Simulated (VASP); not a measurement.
Here is the system:

```xyz
2
Lattice="0.0000 3.3028 3.3028 3.3028 0.0000 3.3028 3.3028 3.3028 0.0000" Properties=species:S:1:pos:R:3 pbc="T T T"
Sn     0.0000     0.0000     0.0000
Sn     1.6514     1.6514     1.6514
```

All values below come from rev-vdW-DF2, VASP's PBE PAW potentials (set 64) (plane waves; VASP). Settings: 520 eV cut-off, 11×11×11 Γ-centred mesh, tetrahedra with Blöchl corrections, potentials Sn_d.

Unless said otherwise, spin-orbit coupling is left out, though it shifts the bands of the heavy elements here.

Predict the energy per atom (σ→0), band gap (on the k-mesh) with the smallest direct gap where there is one.

| Property | Result |
|---|---|
| band gap (on the k-mesh) | none (metal, semimetal or under 0.01 eV) |
| energy per atom (σ→0) | -0.981 eV/atom |

Only differences to runs with the same potentials and settings are physical.

The compound is Sn in the diamond structure, grey tin, stable below 13 °C. It was relaxed first, which changed the volume by +5 %.
